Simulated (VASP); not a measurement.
A convergence study with VASP on V (bcc): a few settings are varied, all else stays as given below, so the limit is that of these other settings. The cell's lengths are 1 % over those of the tabulated start, so it is off equilibrium.

```xyz
1
Lattice="-1.5301 1.5301 1.5301 1.5301 -1.5301 1.5301 1.5301 1.5301 -1.5301" Properties=species:S:1:pos:R:3 pbc="T T T"
V      0.0000     0.0000     0.0000
```

Level of theory: LDA (Ceperley-Alder, Perdew-Zunger), VASP's LDA PAW potentials (set 64) (plane waves; VASP). The last row used: ADDGRID = .TRUE., 500 eV cut-off, 19×19×19 Γ-centred mesh, first-order Methfessel-Paxton smearing of 0.10 eV, potentials V_sv.

| setting | E (eV/atom) | pressure (GPa) | plane waves |
|---|---|---|---|
| ADDGRID = unset, ENCUT = 200, PREC = Low | -8.9093 | -196.92 | 101 |
| ADDGRID = unset, ENCUT = 200, PREC = Normal | -8.9071 | -197.10 | 101 |
| ADDGRID = .TRUE., ENCUT = 200, PREC = Normal | -8.9068 | -197.03 | 101 |
| ADDGRID = unset, ENCUT = 200, PREC = Accurate | -8.9077 | -197.35 | 101 |
| ADDGRID = .TRUE., ENCUT = 200, PREC = Accurate | -8.9077 | -197.31 | 101 |
| ADDGRID = unset, ENCUT = 300, PREC = Low | -9.8282 | -22.08 | 178 |
| ADDGRID = unset, ENCUT = 300, PREC = Normal | -9.8257 | -22.24 | 178 |
| ADDGRID = .TRUE., ENCUT = 300, PREC = Normal | -9.8258 | [?] | 178 |
| ADDGRID = unset, ENCUT = 300, PREC = Accurate | -9.8258 | -22.15 | 178 |
| ADDGRID = .TRUE., ENCUT = 300, PREC = Accurate | -9.8258 | [?] | 178 |
| ADDGRID = unset, ENCUT = 400, PREC = Low | -9.8205 | -22.86 | 268 |
| ADDGRID = unset, ENCUT = 400, PREC = Normal | -9.8180 | -22.98 | 268 |
| ADDGRID = .TRUE., ENCUT = 400, PREC = Normal | -9.8181 | -22.97 | 268 |
| ADDGRID = unset, ENCUT = 400, PREC = Accurate | -9.8181 | -22.96 | 268 |
| ADDGRID = .TRUE., ENCUT = 400, PREC = Accurate | -9.8181 | -22.97 | 268 |
| ADDGRID = unset, ENCUT = 500, PREC = Low | -9.8197 | -21.64 | 374 |
| ADDGRID = unset, ENCUT = 500, PREC = Normal | -9.8173 | -21.76 | 374 |
| ADDGRID = .TRUE., ENCUT = 500, PREC = Normal | -9.8173 | -21.75 | 374 |
| ADDGRID = unset, ENCUT = 500, PREC = Accurate | -9.8173 | -21.74 | 374 |
| ADDGRID = .TRUE., ENCUT = 500, PREC = Accurate | -9.8173 | -21.74 | 374 |

**Question.** What belongs in the gaps?

**Answer.** 
- ADDGRID = .TRUE., ENCUT = 300, PREC = Normal, pressure (GPa): -22.19
- ADDGRID = .TRUE., ENCUT = 300, PREC = Accurate, pressure (GPa): -22.16

Left out are rungs that failed or repeat a setting and relaxations that didn't move; long series are thinned to 24 rows.

The compound is V in the bcc structure. The cell was not relaxed at this level. The run is not spin-polarised, so no magnetic state was tried.
